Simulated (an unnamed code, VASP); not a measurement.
# HfSeS: VASP beside the unnamed code, part 2 of 2

Wanted: the spread between two codes on one cell, functional and k mesh. Of the first pair: The structure shown is the start of the unnamed-code relaxation below; VASP solves that cell, so the two are compared at the walk's first step.

VASP 6.6.1 and the unnamed code.

So far. Step 3 (VASP: single point, LDA, start cell, pair 1): The run ends at a pressure of -1.49 GPa, with forces up to 1.5 eV/Å. Step 6 (VASP: single point, LDA, relaxed cell, pair 2): The run ends at a pressure of -0.03 GPa, with forces up to 0.022 eV/Å.

### 8. The unnamed code: relaxation, LDA

Level of this step: the unnamed code beside VASP: Kohn-Sham DFT, plane waves, LDA (unnamed code).

This run makes the geometry at which the two programs are then compared.

The structure compared here is the end of the unnamed-code relaxation.

input.yaml

```yaml
crystal:
  lattice:
    - [3.6190735974, 0.0, 0.0]
    - [-1.8095367987, 3.1342096735, 0.0]
    - [0.0, 0.0, 30.0]
  atoms:
    - { symbol: Hf, position: [0.0, 0.0, 0.3347765706] }
    - { symbol: S, position: [0.3333333333, 0.6666666667, 0.380857134] }
    - { symbol: Se, position: [0.6666666667, 0.3333333333, 0.2810329621] }
  periodic: [true, true, false]
kpoints:
  mp_grid: { grid: [12, 12, 1] }
hamiltonian:
  xc: lda
  pseudopotentials: { kind: paw, paw: { folder: soft_1 }, xc_functional: pbe }
scf:
  occupations: { method: fixed }
output:
  forces: true
  stress: true
  eigenvalues: true
  write_density: true
  write_potential: true
  elf: true
  volumetric_format: npy
relax:
  adjacent_minimum: "off"
  f_tol: 0.001
  max_steps: 60
  cell: { stress_2d_tol: 0.002 }
```

Run with:

```sh
> dft run input.yaml --threads 8 --pin off --max-ram 16384MiB --backend cpu --events-out ev --progress --plain --runs-dir out
```

Numbers of over 12 decimals in the logs are rounded to 6 here.

The log of the run:

```text
[...]
Crystal: 3 atoms, lattice volume = 340.288 Å³
Basis set: ecut = 420 eV, 6581 PW (Γ)
Bands: 29, of which v1, the nominal top of the filled ones, is band 24 counted from 1 (23 counted from 0)
Symmetry: 6 space group operations
[...]
k-points: 19 of 144 (time reversal used)
[...]
--- Relaxed structure (1 steps of the walk, 1 accepted, 1 SCFs on fresh bases) ---
[...]
cell:  # Å, volume = 340.2881 Å³
    - [3.619074, 0.0, 0.0]
    - [-1.809537, 3.134210, 0.0]
    - [0.0, 0.0, 30.0]
  atoms:
    - { symbol: Hf, position: [0.0, 0.0, 0.3347765706] }
    - { symbol: S, position: [0.333333, 0.666667, 0.380857134] }
    - { symbol: Se, position: [0.666667, 0.333333, 0.2810329621] }
[key lines of the parts left out:]
SCF converged after 11 iterations
Free energy (F): -21734.503954 eV
Fermi energy:    -5.795847 eV
P = ½ c Tr σ = -0.0004 N/m
```

Wall time 9.1 s (8 threads of Arm Neoverse V1, shared host); peak memory 0.87 GiB.

### 9. VASP: single point, LDA, relaxed cell, pair 3

The same cell, functional (in two slightly different forms) and mesh now go to VASP, with its own data sets.

INCAR

```
SYSTEM = HfSeS
PREC = Accurate
ENCUT = 400
EDIFF = 1E-06
NELM = 120
ISMEAR = 0
SIGMA = 0.01
LREAL = .FALSE.
ALGO = Normal
GGA = CA
NBANDS = 17
LASPH = .TRUE.
LORBIT = 11
LWAVE = .FALSE.
LCHARG = .FALSE.
ISIF = 2
LDIPOL = .TRUE.
IDIPOL = 3
DIPOL = 0.5 0.5 0.332
LVHAR = .TRUE.
GGA_COMPAT = .FALSE.
EFERMI = MIDGAP
NELMDL = -8
KPAR = 2
```

POSCAR

```
HfSeS
1.0
    3.6190735974      0.0000000000      0.0000000000
   -1.8095367987      3.1342096735      0.0000000000
    0.0000000000      0.0000000000     30.0000000000
Hf S Se
1 1 1
Direct
    0.0000000000      0.0000000000      0.3347765706
    0.3333333333      0.6666666667      0.3808571340
    0.6666666667      0.3333333333      0.2810329621
```

KPOINTS

```
Automatic mesh
0
Gamma
12 12 1
0 0 0
```

The projector-augmented-wave data sets are Hf_pv, S and Se (LDA family, release 64).

Run with:

```sh
> mpirun -np 2 vasp_std
```

The log of the run:

```text
[... set-up lines as in an earlier step ...]
 entering main loop
       N       E                     dE             d eps       ncg     rms          rms(c)
DAV:   1     0.102233347173E+03    0.10223E+03   -0.82814E+03   806   0.744E+02
DAV:   2    -0.123750465479E+02   -0.11461E+03   -0.11178E+03   863   0.159E+02
DAV:   3    -0.251448872679E+02   -0.12770E+02   -0.12727E+02   908   0.539E+01
DAV:   4    -0.253392136860E+02   -0.19433E+00   -0.19384E+00   882   0.825E+00
[...]
DAV:  25    -0.238003402760E+02   -0.21991E-05   -0.24055E-08   682   0.497E-04    0.358E-04
DAV:  26    -0.238003428535E+02   -0.25776E-05   -0.78710E-08   641   0.671E-04    0.517E-04
DAV:  27    -0.238003436376E+02   -0.78403E-06   -0.89055E-09   735   0.280E-04
   1 F= -.23800344E+02 E0= -.23800344E+02  d E =0.000000E+00
```

From OUTCAR (step 9):

```text
  Total       -0.0616427     -0.0616427     -0.0745767      0.0000000      0.0000000      0.0000000
  in kB       -0.2902324     -0.2902324     -0.3511293      0.0000000      0.0000000      0.0000000
  external PRESSURE =      -0.3105313 kB  Pullay stress =       0.0000000 kB

 POSITION                                       TOTAL-FORCE (eV/Angst)
 -----------------------------------------------------------------------------------
      0.00000      0.00000     10.04330         0.000000      0.000000      0.019291
     -0.00000      2.08947     11.42571        -0.000000     -0.000000     -0.026991
      1.80954      1.04474      8.43099         0.000000      0.000000      0.007700
 -----------------------------------------------------------------------------------
    total drift:                                0.000000     -0.000000     -0.000245

  FREE ENERGIE OF THE ION-ELECTRON SYSTEM (eV)
  ---------------------------------------------------
  free  energy   TOTEN  =       -23.8003436376 eV

  energy  without entropy=      -23.8003436376  energy(sigma->0) =      -23.80034364

[... 3 further parts left out ...]
[key lines of the parts left out:]
E-fermi :  -3.6470
```

The run ends at a pressure of -0.03 GPa, with forces up to 0.027 eV/Å.

### 10. Differences

What differs besides the data sets and the points named for the pairs above, as far as they apply: fixed occupations in the unnamed code, narrow Gaussian smearing in VASP; the data sets hold 48 valence electrons in the unnamed code (on its PAW soft_1 files) and 22 in VASP; the cutoff is 420 eV in the unnamed code and 400 eV in VASP. Total energies have different zeros and are not compared.

Both answers:

```
              quantity  unnamed  VASP  difference
gap on the k mesh (eV)   0.524  0.539      -0.015
```

The largest component of a force difference here is 27 meV/Å. A gap on the mesh is an upper bound, since the band edges may lie between its points; neither run holds spin-orbit coupling, which can move the band edges of a compound of Hf. Where the cell holds vacuum, a pressure given here is an average over it and none of the material.

### 11. Summary of results

| Item | Value |
| --- | --- |
| r.m.s. force difference (single point, LDA, start cell, pair 1) | 2.3 % of the r.m.s. force |
| difference in gap on the k mesh (single point, LDA, relaxed cell, pair 2) | -0.015 eV |
| r.m.s. force difference (single point, LDA, relaxed cell, pair 2) | 11 meV/Å |
| difference in gap on the k mesh (single point, LDA, relaxed cell, pair 3) | -0.015 eV |
| r.m.s. force difference (single point, LDA, relaxed cell, pair 3) | 11 meV/Å |

**Reading.** The r.m.s. force difference is 11 meV/Å (single point, LDA, relaxed cell, pair 2), at about the 12 meV/Å picked in this series as the mark of a large difference. The data sets hold unlike numbers of valence electrons (48 in the unnamed code and 22 in VASP), so part of the differences may come from the potentials. 2 further pairs of this series are not shown here. Such differences can come from data sets, numerical settings and the points named under the comparisons, not from the functional's error against experiment.

[Lines on the potential files, build, host, timing and source positions are cut from VASP's logs without a mark.]

[Logs are printed without paths, hosts, clocks, repeated set-up lines and the standing remarks that a program may print on its own settings, such as how far it seeks lower states.]

[Hosts, paths, dates, database ids (printed as entryN), source tags and the programs' standing remarks are cut or masked in the printed files.]

[VASP runs that did not converge can be left out without a line of their own.]
